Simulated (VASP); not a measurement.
# Li₁₁S₆: nudged elastic band

Li₁₁S₆, defect, 17 atoms in the cell. PBE, nudged elastic band; PAW potentials S, Li_sv (PBE set).

Path: a Li atom hops into a neighbouring Li vacancy; Moving images: 1; Charge of the cell: -1.

## Input

INCAR.step1:
```
  ALGO = Normal
  EDIFF = 1E-6
  EDIFFG = -0.02
  ENCUT = 500
  IBRION = 2
  ISIF = 2
  ISMEAR = 0
  ISYM = 0
  KPAR = 8
  LASPH = T
  LCHARG = F
  LREAL = F
  LWAVE = F
  NELECT = 70.0
  NELM = 100
  NSW = 100
  POTIM = 0.5
  PREC = Normal
  SIGMA = 0.05
```

INCAR.step3, as INCAR.step1 but for:
```
- EDIFFG = -0.02
- IBRION = 2
- ISIF = 2
- POTIM = 0.5
+ EDIFFG = -0.05
+ IBRION = 1
+ IMAGES = 1
+ POTIM = 0.3
+ SPRING = -5
```

KPOINTS:
```
k-points
0
Gamma
  4 4 4
```

00/POSCAR:
```
Li11S6
1.0
    0.0000000000      2.8445000000      2.8445000000
    5.6890000000      0.0000000000      5.6890000000
    8.5335000000      8.5335000000      0.0000000000
S Li
6 11
Direct
    0.9949992129      0.0010537258      0.0026293842
    0.0069467825      0.9895028605      0.3356525210
    0.9982527317      0.0016975940      0.6666962194
    0.0085164976      0.5051960440      0.9909246836
    0.9817080445      0.5068182066      0.3409361067
    0.9996865930      0.4987299386      0.6677525275
    0.7532064347      0.3786748180      0.5787887046
    0.7499444935      0.3776488773      0.9150123441
    0.7494578738      0.8656331024      0.2565465926
    0.7579488621      0.8785434417      0.5756366683
    0.7432529751      0.8713101963      0.9236488012
    0.2201969382      0.1386627730      0.0940925276
    0.2594829318      0.1541867298      0.3908531409
    0.2490660324      0.1229851683      0.7519719185
    0.2539698114      0.5912727876      0.1032139727
    0.2740716705      0.6156031552      0.4068005281
    0.2492921142      0.6274805809      0.7488433590
```

01/POSCAR:
```
Li11S6
1.0
    0.0000000000      2.8445000000      2.8445000000
    5.6890000000      0.0000000000      5.6890000000
    8.5335000000      8.5335000000      0.0000000000
S Li
6 11
Direct
    0.9833891503     -0.0062153679      0.0054404268
    0.0187338595      0.9735448609      0.3354152303
    0.9797408428     -0.0091933910      0.6764281130
   -0.0090841901      0.4944700048      1.0000679590
    0.9517757915      0.5117041474      0.3410525896
    0.9872519562      0.4914921059      0.6710442514
    0.7490318296      0.3631422296      0.5814374327
    0.7358807670      0.3700984920      0.9195025078
    0.7247599688      0.8671219735      0.2624888376
    0.7384611046      0.8849103618      0.5753198528
    0.7321571007      0.8643144196      0.9257853232
    0.2217192883      0.1221893331      0.0949080379
    0.4851570227      0.2425885150      0.3383396705
    0.2347492703      0.1152832840      0.7569323320
    0.2320774372      0.6004311836      0.1011786192
    0.2456834684      0.6181703685      0.4139702960
    0.2385153320      0.6209474791      0.7506885203
```

02/POSCAR:
```
Li11S6
1.0
    0.0000000000      2.8445000000      2.8445000000
    5.6890000000      0.0000000000      5.6890000000
    8.5335000000      8.5335000000      0.0000000000
S Li
6 11
Direct
    0.9709241568     -0.0134521857      0.0087756533
   -0.0111725722      0.9784227274      0.3355341986
    0.9621469620     -0.0198966467      0.6855823286
   -0.0276514470      0.4835583740      1.0097876450
    0.9635625931      0.4957388995      0.3408256431
    0.9756662476      0.4842224985      0.6738110997
    0.7505652973      0.3465978608      0.5822282669
    0.7215338123      0.3624208678      0.9244253886
    0.6963474316      0.8697161560      0.2696615566
    0.7165619311      0.8942907454      0.5731767096
    0.7212723150      0.8577569282      0.9277238421
    0.2175900164      0.1067138772      0.0975780928
    0.7107935738      0.3310045808      0.2858264000
    0.2207319068      0.1077090743      0.7614570081
    0.2125672762      0.6065788976      0.1009650261
    0.2210021906      0.6196382204      0.4199118829
    0.2275583086      0.6139791245      0.7527292580
```

POSCAR.step1:
```
Li11S6
1.0
    0.0000000000      2.8445000000      2.8445000000
    5.6890000000      0.0000000000      5.6890000000
    8.5335000000      8.5335000000      0.0000000000
S Li
6 11
Direct
    0.0000000000      0.0000000000      0.0000000000
    0.0000000000      0.0000000000      0.3333333333
    0.0000000000      0.0000000000      0.6666666667
    0.0000000000      0.5000000000      0.0000000000
    0.0000000000      0.5000000000      0.3333333333
    0.0000000000      0.5000000000      0.6666666667
    0.7500000000      0.3750000000      0.5833333333
    0.7500000000      0.3750000000      0.9166666667
    0.7500000000      0.8750000000      0.2500000000
    0.7500000000      0.8750000000      0.5833333333
    0.7500000000      0.8750000000      0.9166666667
    0.2500000000      0.1250000000      0.0833333333
    0.2500000000      0.1250000000      0.4166666667
    0.2500000000      0.1250000000      0.7500000000
    0.2500000000      0.6250000000      0.0833333333
    0.2500000000      0.6250000000      0.4166666667
    0.2500000000      0.6250000000      0.7500000000
```

POSCAR.step2:
```
Li11S6
1.0
    0.0000000000      2.8445000000      2.8445000000
    5.6890000000      0.0000000000      5.6890000000
    8.5335000000      8.5335000000      0.0000000000
S Li
6 11
Direct
    0.0000000000      0.0000000000      0.0000000000
    0.0000000000      0.0000000000      0.3333333333
    0.0000000000      0.0000000000      0.6666666667
    0.0000000000      0.5000000000      0.0000000000
    0.0000000000      0.5000000000      0.3333333333
    0.0000000000      0.5000000000      0.6666666667
    0.7500000000      0.3750000000      0.5833333333
    0.7500000000      0.3750000000      0.9166666667
    0.7500000000      0.8750000000      0.2500000000
    0.7500000000      0.8750000000      0.5833333333
    0.7500000000      0.8750000000      0.9166666667
    0.2500000000      0.1250000000      0.0833333333
    0.7500000000      0.3750000000      0.2500000000
    0.2500000000      0.1250000000      0.7500000000
    0.2500000000      0.6250000000      0.0833333333
    0.2500000000      0.6250000000      0.4166666667
    0.2500000000      0.6250000000      0.7500000000
```

Commands (each step's output is kept before the next begins):
```
cat potpaw_PBE.64/S/POTCAR potpaw_PBE.64/Li_sv/POTCAR > POTCAR
cp INCAR.step1 INCAR
cp POSCAR.step1 POSCAR
mpirun -np 8 vasp_std > vasp.out
cp POSCAR.step2 POSCAR
mpirun -np 8 vasp_std > vasp.out
# 00 and 02 hold the relaxed ends, the second shifted as a whole so that the mean position stays; the images between are interpolated (pair-distance (IDPP))
cp INCAR.step3 INCAR
mpirun -np 8 vasp_std > vasp.out
```

## Result

- Barrier (eV): 0.362
- Barrier of the reverse step (eV): 0.362
- Energy of the second end over the first (eV): 0.000
- Top of the path (share of its length): 0.50
- Length of the path (Å): 2.48
- Steps of the band: 7
- Ionic steps, all stages: 33
- Electronic steps, all stages: 306

Energy along the relaxed band:

| Image | Distance along the path (Å) | Energy above the first end (eV) | Slope along the path (eV/Å) | Largest force across the path (eV/Å) |
|---|---|---|---|---|
| 0 | 0.000 | 0.000 | relaxed end |  |
| 1 | 1.240 | 0.362 | 0.001 | 0.035 |
| 2 | 2.481 | -0.000 | relaxed end |  |

The cell is SLi2 (18 atoms) with one Li atom missing.

The two ends have the same energy within 0.01 eV.

Limits: the cell holds 17 atoms, so the vacancy or interstitial meets its own images and the barrier isn't that of a lone defect; the cell is charged against a uniform background; the barrier compares two equally charged cells; the middle image stays on the straight, symmetric line between the sites; a way around it wasn't tried; a single image in the middle can't show two humps with a dip between them, and says nothing of the springs.

VASP 6.6.1 took 852 s on 8 cores (Intel Xeon 6975P-C (Granite Rapids)), a shared host.
